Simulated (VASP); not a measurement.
Level of theory: PBE GGA, VASP's PBE PAW potentials (set 64) (plane waves; VASP).

VASP input:

File KPOINTS:
```
kpoints
0
Gamma
  1 1 1
```

INCAR:
```
SYSTEM = Ga31As31Si
PREC = Normal; ENCUT = 400; LREAL = Auto
LASPH = .True.; ISYM = 0; NELECT = 254.0
EDIFF = 1E-5; NELM = 100; NELMIN = 4
ALGO = Fast; LMAXMIX = 4
ISMEAR = 0; SIGMA = 0.05
GGA = PE
ISPIN = 2; MAGMOM = 63*0.0317; NUPDOWN = 2
IBRION = 2; NSW = 70; ISIF = 2
EDIFFG = -0.03
LWAVE = .True.; LCHARG = .False.; LORBIT = 10
```

POSCAR:
```
Ga31As31Si
1.0
 11.5222104216   0.0000000000   0.0000000000
  0.0000000000  11.5222104216   0.0000000000
  0.0000000000   0.0000000000  11.5222104216
Ga As Si
31 31 1
Cartesian
  5.7611052108   0.0000000000   0.0000000000
  8.6416578162   2.8805526054   0.0000000000
  8.6416578162   0.0000000000   2.8805526054
  0.0000000000   0.0000000000   0.0000000000
  2.8805526054   2.8805526054   0.0000000000
  5.7611052108   5.7611052108   0.0000000000
  8.6416578162   8.6416578162   0.0000000000
  2.8805526054   0.0000000000   2.8805526054
  8.6416578162   5.7611052108   2.8805526054
  5.7611052108   0.0000000000   5.7611052108
  8.6416578162   2.8805526054   5.7611052108
  8.6416578162   0.0000000000   8.6416578162
  0.0000000000   5.7611052108   0.0000000000
  2.8805526054   8.6416578162   0.0000000000
  0.0000000000   2.8805526054   2.8805526054
  2.8805526054   5.7611052108   2.8805526054
  5.7611052108   8.6416578162   2.8805526054
  0.0000000000   0.0000000000   5.7611052108
  2.8805526054   2.8805526054   5.7611052108
  5.7611052108   5.7611052108   5.7611052108
  8.6416578162   8.6416578162   5.7611052108
  2.8805526054   0.0000000000   8.6416578162
  5.7611052108   2.8805526054   8.6416578162
  8.6416578162   5.7611052108   8.6416578162
  0.0000000000   8.6416578162   2.8805526054
  0.0000000000   5.7611052108   5.7611052108
  2.8805526054   8.6416578162   5.7611052108
  0.0000000000   2.8805526054   8.6416578162
  2.8805526054   5.7611052108   8.6416578162
  5.7611052108   8.6416578162   8.6416578162
  0.0000000000   8.6416578162   8.6416578162
  7.1512138093   1.4208729004   1.4869412549
 10.0819341189   4.3208289081   1.4402763027
 10.0819341189   1.4402763027   4.3208289081
  1.4402763027   1.4402763027   1.4402763027
  4.3368332584   4.2884054080   1.4221288213
  7.2013815135   7.2013815135   1.4402763027
 10.0819341189  10.0819341189   1.4402763027
  4.3716879449   1.4186491137   4.3169344010
 10.0819341189   7.2013815135   4.3208289081
  7.2013815135   1.4402763027   7.2013815135
 10.0819341189   4.3208289081   7.2013815135
 10.0819341189   1.4402763027  10.0819341189
  1.4402763027   7.2013815135   1.4402763027
  4.3208289081  10.0819341189   1.4402763027
  1.4402763027   4.3208289081   4.3208289081
  4.3208289081   7.2013815135   4.3208289081
  7.2013815135  10.0819341189   4.3208289081
  1.4402763027   1.4402763027   7.2013815135
  4.3208289081   4.3208289081   7.2013815135
  7.2013815135   7.2013815135   7.2013815135
 10.0819341189  10.0819341189   7.2013815135
  4.3208289081   1.4402763027  10.0819341189
  7.2013815135   4.3208289081  10.0819341189
 10.0819341189   7.2013815135  10.0819341189
  1.4402763027  10.0819341189   4.3208289081
  1.4402763027   7.2013815135   7.2013815135
  4.3208289081  10.0819341189   7.2013815135
  1.4402763027   4.3208289081  10.0819341189
  4.3208289081   7.2013815135  10.0819341189
  7.2013815135  10.0819341189  10.0819341189
  1.4402763027  10.0819341189  10.0819341189
  7.2253707556   4.3660651062   4.2877255976
```

POTCAR, in this order: Ga As Si (PBE.64 set). Program: vasp_gam.

Output

### OSZICAR
```
...
RMM:   6    -0.248333980216E+03   -0.11147E-04   -0.18955E-04   660   0.230E-02    0.211E-02
RMM:   7    -0.248333985228E+03   -0.50111E-05   -0.38212E-05   455   0.107E-02
   3 F= -.24833399E+03 E0= -.24831512E+03  d E =-.200201E+00  mag=     2.0000
       N       E                     dE             d eps       ncg     rms          rms(c)
DAV:   1    -0.248381095123E+03   -0.47115E-01   -0.11671E+00   672   0.191E+00    0.377E-01
RMM:   2    -0.248386822571E+03   -0.57274E-02   -0.65006E-02   640   0.459E-01    0.158E-01
RMM:   3    -0.248387771874E+03   -0.94930E-03   -0.10334E-02   655   0.188E-01    0.889E-02
RMM:   4    -0.248387880415E+03   -0.10854E-03   -0.15788E-03   668   0.746E-02    0.610E-02
RMM:   5    -0.248387874800E+03    0.56148E-05   -0.38878E-04   646   0.380E-02    0.317E-02
RMM:   6    -0.248387886867E+03   -0.12066E-04   -0.11407E-04   632   0.192E-02    0.125E-02
RMM:   7    -0.248387886776E+03    0.90191E-07   -0.29849E-05   442   0.912E-03
   4 F= -.24838789E+03 E0= -.24837035E+03  d E =-.539015E-01  mag=     2.0000
       N       E                     dE             d eps       ncg     rms          rms(c)
DAV:   1    -0.248414353432E+03   -0.26467E-01   -0.27621E+00   640   0.293E+00    0.545E-01
RMM:   2    -0.248428074745E+03   -0.13721E-01   -0.15587E-01   640   0.708E-01    0.211E-01
RMM:   3    -0.248430410348E+03   -0.23356E-02   -0.24525E-02   659   0.289E-01    0.137E-01
RMM:   4    -0.248430536718E+03   -0.12637E-03   -0.34534E-03   656   0.113E-01    0.867E-02
RMM:   5    -0.248430554423E+03   -0.17704E-04   -0.83269E-04   648   0.558E-02    0.361E-02
RMM:   6    -0.248430580366E+03   -0.25943E-04   -0.23010E-04   677   0.274E-02    0.161E-02
RMM:   7    -0.248430584026E+03   -0.36597E-05   -0.43900E-05   473   0.124E-02
   5 F= -.24843058E+03 E0= -.24841550E+03  d E =-.965988E-01  mag=     2.0000
       N       E                     dE             d eps       ncg     rms          rms(c)
DAV:   1    -0.248431930256E+03   -0.13499E-02   -0.31017E-01   736   0.983E-01    0.176E-01
RMM:   2    -0.248433448567E+03   -0.15183E-02   -0.17746E-02   640   0.238E-01    0.662E-02
RMM:   3    -0.248433727505E+03   -0.27894E-03   -0.28865E-03   664   0.982E-02    0.448E-02
RMM:   4    -0.248433731036E+03   -0.35309E-05   -0.38732E-04   647   0.385E-02    0.240E-02
RMM:   5    -0.248433736737E+03   -0.57012E-05   -0.97522E-05   599   0.188E-02
   6 F= -.24843374E+03 E0= -.24841916E+03  d E =-.997515E-01  mag=     2.0000
       N       E                     dE             d eps       ncg     rms          rms(c)
DAV:   1    -0.248468414934E+03   -0.34684E-01   -0.24625E+00   640   0.253E+00    0.414E-01
RMM:   2    -0.248479171526E+03   -0.10757E-01   -0.12983E-01   640   0.559E-01    0.148E-01
RMM:   3    -0.248481720169E+03   -0.25486E-02   -0.23194E-02   685   0.236E-01    0.121E-01
RMM:   4    -0.248481686257E+03    0.33912E-04   -0.25045E-03   643   0.887E-02    0.714E-02
RMM:   5    -0.248481697078E+03   -0.10821E-04   -0.77742E-04   640   0.463E-02    0.291E-02
RMM:   6    -0.248481708662E+03   -0.11584E-04   -0.16671E-04   634   0.218E-02    0.165E-02
RMM:   7    -0.248481709006E+03   -0.34350E-06   -0.35877E-05   438   0.979E-03
   7 F= -.24848171E+03 E0= -.24846755E+03  d E =-.479723E-01  mag=     2.0000
       N       E                     dE             d eps       ncg     rms          rms(c)
DAV:   1    -0.248443541465E+03    0.38167E-01   -0.10399E+01   656   0.521E+00    0.950E-01
RMM:   2    -0.248489769128E+03   -0.46228E-01   -0.57374E-01   640   0.117E+00    0.301E-01
RMM:   3    -0.248501170802E+03   -0.11402E-01   -0.10320E-01   685   0.495E-01    0.274E-01
RMM:   4    -0.248500960228E+03    0.21057E-03   -0.10659E-02   644   0.183E-01    0.170E-01
RMM:   5    -0.248500998251E+03   -0.38023E-04   -0.35042E-03   641   0.963E-02    0.671E-02
RMM:   6    -0.248501043343E+03   -0.45092E-04   -0.70391E-04   674   0.458E-02    0.376E-02
RMM:   7    -0.248501050326E+03   -0.69828E-05   -0.16055E-04   616   0.215E-02    0.166E-02
RMM:   8    -0.248501053185E+03   -0.28594E-05   -0.38304E-05   445   0.104E-02
   8 F= -.24850105E+03 E0= -.24848695E+03  d E =-.673164E-01  mag=     2.0000
       N       E                     dE             d eps       ncg     rms          rms(c)
DAV:   1    -0.248500825082E+03    0.22524E-03   -0.12682E+00   640   0.183E+00    0.299E-01
RMM:   2    -0.248506151840E+03   -0.53268E-02   -0.66356E-02   640   0.397E-01    0.107E-01
RMM:   3    -0.248507458415E+03   -0.13066E-02   -0.11950E-02   685   0.168E-01    0.841E-02
RMM:   4    -0.248507450644E+03    0.77714E-05   -0.13380E-03   641   0.645E-02    0.449E-02
RMM:   5    -0.248507475557E+03   -0.24913E-04   -0.36989E-04   643   0.323E-02    0.189E-02
RMM:   6    -0.248507481790E+03   -0.62326E-05   -0.74989E-05   510   0.148E-02
   9 F= -.24850748E+03 E0= -.24849338E+03  d E =-.737451E-01  mag=     2.0000
       N       E                     dE             d eps       ncg     rms          rms(c)
DAV:   1    -0.248517434702E+03   -0.99591E-02   -0.19364E+00   656   0.237E+00    0.424E-01
RMM:   2    -0.248526960161E+03   -0.95255E-02   -0.11486E-01   640   0.565E-01    0.139E-01
RMM:   3    -0.248529015652E+03   -0.20555E-02   -0.19794E-02   679   0.235E-01    0.104E-01
RMM:   4    -0.248528964116E+03    0.51536E-04   -0.21617E-03   642   0.890E-02    0.549E-02
RMM:   5    -0.248528982375E+03   -0.18259E-04   -0.63962E-04   645   0.454E-02    0.226E-02
RMM:   6    -0.248528990001E+03   -0.76260E-05   -0.13122E-04   609   0.207E-02    0.136E-02
RMM:   7    -0.248528989927E+03    0.74115E-07   -0.34216E-05   444   0.990E-03
  10 F= -.24852899E+03 E0= -.24851491E+03  d E =-.215081E-01  mag=     2.0000
       N       E                     dE             d eps       ncg     rms          rms(c)
DAV:   1    -0.248529171355E+03   -0.18135E-03   -0.67030E-02   728   0.441E-01    0.788E-02
RMM:   2    -0.248529507847E+03   -0.33649E-03   -0.40158E-03   640   0.106E-01    0.263E-02
RMM:   3    -0.248529581027E+03   -0.73180E-04   -0.70644E-04   682   0.442E-02    0.195E-02
RMM:   4    -0.248529578745E+03    0.22816E-05   -0.77630E-05   532   0.168E-02
  11 F= -.24852958E+03 E0= -.24851551E+03  d E =-.220970E-01  mag=     2.0000
       N       E                     dE             d eps       ncg     rms          rms(c)
DAV:   1    -0.248532287184E+03   -0.27062E-02   -0.32505E-01   672   0.106E+00    0.207E-01
RMM:   2    -0.248534109054E+03   -0.18219E-02   -0.22049E-02   640   0.273E-01    0.704E-02
RMM:   3    -0.248534448580E+03   -0.33953E-03   -0.35589E-03   670   0.112E-01    0.438E-02
RMM:   4    -0.248534449209E+03   -0.62900E-06   -0.45107E-04   643   0.431E-02    0.202E-02
RMM:   5    -0.248534457477E+03   -0.82681E-05   -0.11633E-04   639   0.209E-02    0.925E-03
RMM:   6    -0.248534459288E+03   -0.18107E-05   -0.25866E-05   435   0.941E-03
  12 F= -.24853446E+03 E0= -.24852037E+03  d E =-.488054E-02  mag=     2.0000
       N       E                     dE             d eps       ncg     rms          rms(c)
DAV:   1    -0.248534466717E+03   -0.92402E-05   -0.93010E-04   736   0.569E-02    0.119E-02
RMM:   2    -0.248534473200E+03   -0.64831E-05   -0.73218E-05   601   0.159E-02    0.439E-03
RMM:   3    -0.248534474292E+03   -0.10916E-05   -0.11485E-05   363   0.658E-03    0.281E-03
RMM:   4    -0.248534474292E+03   -0.85493E-10   -0.14199E-06   230   0.249E-03
  13 F= -.24853447E+03 E0= -.24852038E+03  d E =-.489555E-02  mag=     2.0000
       N       E                     dE             d eps       ncg     rms          rms(c)
DAV:   1    -0.248535435090E+03   -0.96080E-03   -0.69529E-02   672   0.495E-01    0.949E-02
RMM:   2    -0.248535788994E+03   -0.35390E-03   -0.43587E-03   640   0.122E-01    0.324E-02
RMM:   3    -0.248535853804E+03   -0.64809E-04   -0.69711E-04   673   0.498E-02    0.201E-02
RMM:   4    -0.248535854639E+03   -0.83504E-06   -0.92108E-05   621   0.192E-02
  14 F= -.24853585E+03 E0= -.24852176E+03  d E =-.138035E-02  mag=     2.0000
```

File OUTCAR:
```
------------------------ aborting loop because EDIFF is reached ----------------------------------------
  FORCE on cell =-STRESS in cart. coord.  units (eV):
  Direction    XX          YY          ZZ          XY          YZ          ZX
  --------------------------------------------------------------------------------------
  Total       19.0443041     18.9954579     18.9591371     -2.2918677     -2.1672287     -2.2079954
  in kB       19.9465726     19.8954122     19.8573706     -2.4004503     -2.2699062     -2.3126044
  external PRESSURE =      19.8997852 kB  Pullay stress =       0.0000000 kB
  volume of cell :     1529.70
      direct lattice vectors                 reciprocal lattice vectors
    11.522210422  0.000000000  0.000000000     0.086788903  0.000000000  0.000000000
     0.000000000 11.522210422  0.000000000     0.000000000  0.086788903  0.000000000
     0.000000000  0.000000000 11.522210422     0.000000000  0.000000000  0.086788903
  FREE ENERGIE OF THE ION-ELECTRON SYSTEM (eV)
  ---------------------------------------------------
  free  energy   TOTEN  =      -248.5358546387 eV

  energy  without entropy=     -248.5076590969  energy(sigma->0) =     -248.52175687

 total charge

# of ion       s       p       d       tot
------------------------------------------
    1        1.082   1.103   0.118   2.303
    2        1.081   1.130   0.123   2.334
    3        1.081   1.130   0.123   2.334
    4        1.078   1.134   0.124   2.336
    5        1.082   1.104   0.118   2.304
    6        1.081   1.129   0.123   2.333
    7        1.076   1.144   0.125   2.346
    8        1.081   1.105   0.118   2.304
    9        1.087   1.180   0.116   2.383
   10        1.081   1.129   0.122   2.333
   11        1.087   1.180   0.116   2.383
   12        1.076   1.144   0.125   2.346
   13        1.076   1.144   0.125   2.345
   14        1.078   1.134   0.124   2.336
   15        1.084   1.135   0.124   2.343
   16        1.081   1.130   0.123   2.334
   17        1.084   1.135   0.124   2.343
   18        1.076   1.144   0.125   2.346
   19        1.081   1.130   0.123   2.334
   20        1.087   1.180   0.116   2.383
   21        1.079   1.135   0.123   2.337
   22        1.078   1.134   0.124   2.336
   23        1.084   1.135   0.124   2.343
   24        1.079   1.135   0.123   2.337
   25        1.080   1.127   0.122   2.329
   26        1.079   1.135   0.123   2.337
   27        1.076   1.144   0.125   2.346
   28        1.080   1.128   0.122   2.330
   29        1.076   1.144   0.125   2.346
   30        1.080   1.127   0.122   2.329
   31        1.085   1.133   0.123   2.341
   32        1.258   1.492   0.022   2.772
   33        1.212   1.589   0.024   2.825
   34        1.212   1.589   0.024   2.825
   35        1.213   1.584   0.023   2.820
   36        1.257   1.492   0.022   2.772
   37        1.212   1.589   0.024   2.825
   38        1.211   1.585   0.024   2.820
   39        1.257   1.492   0.022   2.772
   40        1.216   1.565   0.024   2.806
   41        1.212   1.589   0.024   2.826
   42        1.216   1.566   0.024   2.806
   43        1.211   1.585   0.024   2.820
   44        1.211   1.585   0.024   2.820
   45        1.213   1.584   0.023   2.820
   46        1.214   1.586   0.024   2.823
   47        1.212   1.589   0.024   2.825
   48        1.214   1.586   0.024   2.823
   49        1.211   1.585   0.024   2.820
   50        1.212   1.589   0.024   2.825
   51        1.216   1.566   0.024   2.806
   52        1.213   1.584   0.024   2.822
   53        1.213   1.584   0.023   2.820
   54        1.214   1.586   0.024   2.823
   55        1.213   1.585   0.024   2.822
   56        1.212   1.578   0.024   2.814
   57        1.213   1.585   0.024   2.822
   58        1.211   1.584   0.024   2.820
   59        1.212   1.578   0.024   2.814
   60        1.211   1.585   0.024   2.820
   61        1.212   1.578   0.024   2.814
   62        1.214   1.587   0.024   2.825
   63        0.812   0.815   0.000   1.627
--------------------------------------------------
tot         72.043  84.837   4.526 161.406

 magnetization (x)

# of ion       s       p       d       tot
------------------------------------------
    1        0.009   0.002   0.002   0.013
    2        0.013   0.008   0.003   0.023
    3        0.013   0.008   0.003   0.023
    4        0.014   0.002   0.001   0.017
    5        0.009   0.002   0.002   0.013
    6        0.013   0.008   0.003   0.023
    7        0.012   0.002   0.002   0.016
    8        0.009   0.002   0.002   0.013
    9        0.009   0.007   0.002   0.019
   10        0.013   0.008   0.003   0.023
   11        0.009   0.007   0.002   0.018
   12        0.012   0.002   0.002   0.016
   13        0.012   0.002   0.002   0.016
   14        0.014   0.002   0.001   0.017
   15        0.026   0.002   0.001   0.030
   16        0.013   0.008   0.003   0.023
   17        0.026   0.002   0.001   0.030
   18        0.012   0.002   0.002   0.016
...
```
(Selected blocks of OUTCAR.)

CONTCAR:
```
Ga31As31Si
   1.00000000000000
    11.5222104216000005    0.0000000000000000    0.0000000000000000
     0.0000000000000000   11.5222104216000005    0.0000000000000000
     0.0000000000000000    0.0000000000000000   11.5222104216000005
  Ga              As              Si
    31    31     1
Direct
     0.5048503786428431    0.0058301050217677    0.0059272413649639
     0.7459655248815834    0.2439747921758206    0.0035568970917854
     0.7459939223540866    0.0032806462278045    0.2441609285661222
     0.0016930245044839    0.0010096719999574    0.0011158433827800
     0.2558299979668168    0.2549391699054306    0.0057154817222844
     0.4942377578381427    0.4960244166693541    0.0033894082879859
     0.7492683310168208    0.7499114476699402    0.9992705890065470
     0.2558446023861934    0.0056757089397021    0.2547799175416524
     0.7460110827668185    0.4959134792991564    0.2448304208073220
     0.4944195016771930    0.0032488519719664    0.4960337675715403
     0.7459324239440891    0.2449825046275071    0.4956974921964575
     0.7493836206162118    0.9997640077374604    0.7496362066838383
     0.9998025634668737    0.4990491114770247    0.9993562281228815
     0.2509748982618635    0.7513861525512590    0.0009497896857523
     0.0008603353778878    0.2505475306736399    0.2506431208533585
     0.2533880736402522    0.4961223656581371    0.2441225633566621
     0.5007100829012279    0.7505784450468415    0.2505708442593680
     0.9997746076265842    0.9995995924221579    0.4992022689851492
     0.2533239329180006    0.2441210348026924    0.4962940815461748
     0.4953359258892334    0.4960167043210283    0.4958950952978503
     0.7483717145778890    0.7498063576530078    0.4982646149298122
     0.2511434304220476    0.0009722329598945    0.7516048225966196
     0.5007376130519021    0.2505698121836681    0.7507074438360016
     0.7482886414096190    0.4979805940372555    0.7502595766408379
     0.9993429614531258    0.7493141425692476    0.2492769638135793
     0.0003717440871575    0.4980764908307608    0.4981630810553933
     0.2495415588018664    0.7496775986520744    0.4991582033983888
     0.9991848656354538    0.2494675766430249    0.7493643674611958
     0.2497398288156849    0.4991593716154313    0.7494601870868475
     0.4993802678714403    0.7492991596538757    0.7493943644502755
     0.9998777478207114    0.7497337363268660    0.7497801804274759
     0.6166182913734768    0.1369299512398096    0.1372145009973333
     0.8751072301515654    0.3726377038348850    0.1223138207458448
     0.8750579866820742    0.1222677224480996    0.3727193583950666
     0.1270880877994194    0.1258313982491142    0.1258185621668559
     0.3867810875698128    0.3667898164418884    0.1368516502246777
     0.6229524048590067    0.6250982943918290    0.1221806512818672
     0.8750579142676899    0.8748787364270647    0.1242195920047297
     0.3867038615867309    0.1366528888348274    0.3670149713115612
     0.8730984156891786    0.6227902635950926    0.3739567163634221
     0.6229638952783495    0.1223996884738755    0.6249089581947477
     0.8729213874203972    0.3739648711626511    0.6228273958019790
     0.8750691081968209    0.1243173287880060    0.8749933904232264
     0.1247878968929742    0.6249446704347853    0.1242142638756605
     0.3758078805160808    0.8768186501584746    0.1258092236975398
     0.1268972837181189    0.3745612712732747    0.3746822555357781
     0.3723911065254236    0.6250016343088580    0.3728831223659747
     0.6248077819325748    0.8763917443724185    0.3747390708103964
     0.1248214578851902    0.1242786165892915    0.6252116576980566
     0.3726042685178742    0.3728268237232454    0.6249137533092551
     0.6241204732253011    0.6229055065054820    0.6232073869432080
     0.8744278408411351    0.8742904154869865    0.6243608464024407
     0.3758646479500351    0.1258360899645039    0.8769590898367502
     0.6246904034012328    0.3744849436955339    0.8768361845332339
     0.8744021264665139    0.6243228337751271    0.8742716301069637
     0.1252139232131373    0.8752404487429746    0.3745576051782105
     0.1243224491385522    0.6243328665741710    0.6243089550624453
     0.3742652244539069    0.8748348865158156    0.6250627428273509
     0.1253222769847814    0.3745615064349904    0.8750304293090345
     0.3742367184823504    0.6249453931896491    0.8748325965714966
     0.6245815362194892    0.8754622535525650    0.8751384945516796
     0.1252740639063623    0.8752153204197897    0.8752540005838144
     0.6356910062303410    0.3857036480711675    0.3853891308624920
```

### OUTCAR
```
 val. band max:        2.5559605886   @ k =   0.0000   0.0000   0.0000

 cond. band min:       2.4714837725   @ k =   0.0000   0.0000   0.0000


 Fermi energy:         2.7187365389

 spin component 1

 k-point     1 :       0.0000    0.0000    0.0000
  band No.  band energies     occupation
      1     -10.0242      1.00000
      2      -9.2557      1.00000
      3      -9.2553      1.00000
      4      -9.2387      1.00000
      5      -9.2381      1.00000
      6      -9.2144      1.00000
      7      -9.1174      1.00000
      8      -8.6778      1.00000
      9      -8.6625      1.00000
     10      -8.6619      1.00000
     11      -8.6525      1.00000
     12      -8.6508      1.00000
     13      -8.6505      1.00000
     14      -8.6424      1.00000
     15      -8.6418      1.00000
     16      -8.6417      1.00000
     17      -8.6368      1.00000
     18      -8.6355      1.00000
     19      -8.6207      1.00000
     20      -8.4233      1.00000
     21      -8.4224      1.00000
     22      -8.3112      1.00000
     23      -7.9477      1.00000
     24      -7.9463      1.00000
     25      -7.9412      1.00000
     26      -7.9368      1.00000
     27      -7.8758      1.00000
     28      -7.8691      1.00000
     29      -7.8688      1.00000
     30      -7.6422      1.00000
     31      -7.6405      1.00000
     32      -5.8104      1.00000
     33      -4.3207      1.00000
     34      -4.3033      1.00000
     35      -4.3028      1.00000
     36      -4.1173      1.00000
     37      -4.1074      1.00000
     38      -4.1074      1.00000
     39      -4.0950      1.00000
     40      -4.0941      1.00000
     41      -4.0844      1.00000
     42      -4.0544      1.00000
     43      -4.0539      1.00000
     44      -4.0355      1.00000
     45      -3.7036      1.00000
     46      -3.2440      1.00000
     47      -3.2434      1.00000
     48      -3.2120      1.00000
     49      -3.2117      1.00000
...
```

The cell is charged, with a uniform compensating background. The supercell is sampled at Γ alone, which is coarse: total energies, pressure and levels can be off, energies of defects by several tenths of an eV.

The cell is a supercell with a defect, built from GaAs (zinc blende): Si_As-vac_Ga, charge -2. Its total moment is held at 2 μB (NUPDOWN = 2), so the high-spin state is imposed, not found, and another spin state may be lower in energy. The lattice vectors are held fixed; only the atoms relax.
